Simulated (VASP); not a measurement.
VASP ran on this input.

POSCAR:
```
CdF2
1
    0.0000000000     2.6950000000     2.6950000000
    2.6950000000     0.0000000000     2.6950000000
    2.6950000000     2.6950000000     0.0000000000
Cd F
1 2
Direct
  0.0000000000   0.0000000000   0.0000000000
  0.2500000000   0.2500000000   0.2500000000
  0.7500000000   0.7500000000   0.7500000000
```

### KPOINTS
```
Automatic mesh
0
Monkhorst-Pack
6 5 3
0 0 0
```

INCAR:
```
SYSTEM = CdF2
PREC = Accurate
ENCUT = 520
EDIFF = 1E-6
NELM = 100
ALGO = Normal
LREAL = .FALSE.
LASPH = .TRUE.
ISMEAR = 0
SIGMA = 0.05
GGA = PE
LMAXMIX = 4
LWAVE = .FALSE.
LCHARG = .FALSE.
ISIF = 2
```

POTCAR, in this order: Cd F (PBE.64 set). Program: vasp_std.

The resulting files:

**standard output**
```
 POSCAR found type information on POSCAR CdF
 POSCAR found :  2 types and       3 ions
 Reading from existing POTCAR
 Reading from existing POTCAR
 LDA part: xc-table for (Slater+PW92), standard interpolation

 -----------------------------------------------------------------------------
|                                                                             |
|           W    W    AA    RRRRR   N    N  II  N    N   GGGG   !!!           |
|           W    W   A  A   R    R  NN   N  II  NN   N  G    G  !!!           |
|           W    W  A    A  R    R  N N  N  II  N N  N  G       !!!           |
|           W WW W  AAAAAA  RRRRR   N  N N  II  N  N N  G  GGG   !            |
|           WW  WW  A    A  R   R   N   NN  II  N   NN  G    G                |
|           W    W  A    A  R    R  N    N  II  N    N   GGGG   !!!           |
|                                                                             |
|     Your reciprocal lattice and k-lattice belong to different lattice       |
|     classes:                                                                |
|                                                                             |
|        The reciprocal lattice is body-centered cubic,                       |
|        whereas your k-lattice is triclinic.                                 |
|                                                                             |
|     Results are often still useful ...                                      |
|                                                                             |
 -----------------------------------------------------------------------------

 POSCAR, INCAR and KPOINTS ok, starting setup
 WAVECAR not read
 entering main loop
       N       E                     dE             d eps       ncg     rms          rms(c)
DAV:   1     0.198972768053E+03    0.19897E+03   -0.15945E+04  1611   0.155E+03
DAV:   2    -0.392322845144E+01   -0.20290E+03   -0.19728E+03  1698   0.381E+02
DAV:   3    -0.125253146084E+02   -0.86021E+01   -0.85832E+01  1682   0.878E+01
DAV:   4    -0.125688581780E+02   -0.43544E-01   -0.43536E-01  1750   0.620E+00
DAV:   5    -0.125690209866E+02   -0.16281E-03   -0.16281E-03  1709   0.337E-01    0.105E+01
DAV:   6    -0.108320849566E+02    0.17369E+01   -0.52306E+00  2029   0.444E+01    0.764E+00
DAV:   7    -0.108743919796E+02   -0.42307E-01   -0.87143E-01  1543   0.998E+00    0.442E+00
DAV:   8    -0.108680186415E+02    0.63733E-02   -0.15466E-01  1624   0.408E+00    0.723E-01
DAV:   9    -0.108591679082E+02    0.88507E-02   -0.40960E-02  1938   0.262E+00    0.888E-02
DAV:  10    -0.108597320827E+02   -0.56417E-03   -0.30034E-03  1561   0.691E-01    0.115E-01
DAV:  11    -0.108598139562E+02   -0.81874E-04   -0.12912E-04  1779   0.143E-01    0.396E-02
DAV:  12    -0.108598427676E+02   -0.28811E-04   -0.53562E-05  1545   0.689E-02    0.179E-02
DAV:  13    -0.108598445291E+02   -0.17615E-05   -0.51565E-06  1796   0.201E-02    0.407E-03
DAV:  14    -0.108598445056E+02    0.23459E-07   -0.67741E-07  1177   0.123E-02
   1 F= -.10859845E+02 E0= -.10859845E+02  d E =-.187921E-20
```

File OUTCAR:
```
------------------------ aborting loop because EDIFF is reached ----------------------------------------
  FORCE on cell =-STRESS in cart. coord.  units (eV):
  Direction    XX          YY          ZZ          XY          YZ          ZX
  --------------------------------------------------------------------------------------
  Total        1.4829814      1.4829814      1.4829814      0.0000000      0.0000000     -0.0000000
  in kB       60.6931940     60.6931940     60.6931940      0.0000000      0.0000000     -0.0000000
  external PRESSURE =      60.6931940 kB  Pullay stress =       0.0000000 kB
  volume of cell :       39.15
      direct lattice vectors                 reciprocal lattice vectors
     0.000000000  2.695000000  2.695000000    -0.185528757  0.185528757  0.185528757
     2.695000000  0.000000000  2.695000000     0.185528757 -0.185528757  0.185528757
     2.695000000  2.695000000  0.000000000     0.185528757  0.185528757 -0.185528757
 POSITION                                       TOTAL-FORCE (eV/Angst)
 -----------------------------------------------------------------------------------
      0.00000      0.00000      0.00000        -0.000000     -0.000000     -0.000000
      1.34750      1.34750      1.34750        -0.000000     -0.000000     -0.000000
      4.04250      4.04250      4.04250         0.000000      0.000000      0.000000
 -----------------------------------------------------------------------------------
    total drift:                                0.000000      0.000000      0.000000
  FREE ENERGIE OF THE ION-ELECTRON SYSTEM (eV)
  ---------------------------------------------------
  free  energy   TOTEN  =       -10.8598445056 eV

  energy  without entropy=      -10.8598445056  energy(sigma->0) =      -10.85984451
```
(Selected blocks of OUTCAR.)

Problem. From input and log, find the fault in this run and mend it.

Solution. The cause: the mesh has unequal divisions along equivalent axes and breaks the lattice's symmetry. The run ends without an error. Against the sound run, the energy per atom (σ→0) hardly moves; the pressure stays essentially unchanged; the band gap, read from the mesh points alone, comes out 0.29 eV larger. That is no change in the bands: the Monkhorst-Pack mesh with 6 divisions along the first axis misses Γ, where the conduction band has its minimum, and the Γ-centred mesh includes it. To mend it, correct KPOINTS.
KPOINTS:
```
Automatic mesh
0
Gamma
6 6 6
0 0 0
```
The mended run (PBE GGA, plane waves, VASP's PBE PAW potentials (set 64)) converges, and its OSZICAR ends with
```
   1 F= -.10861138E+02 E0= -.10861138E+02  d E =-.793620E-17
```

The compound is CdF2 in the fluorite structure. The cell was not relaxed at this level.
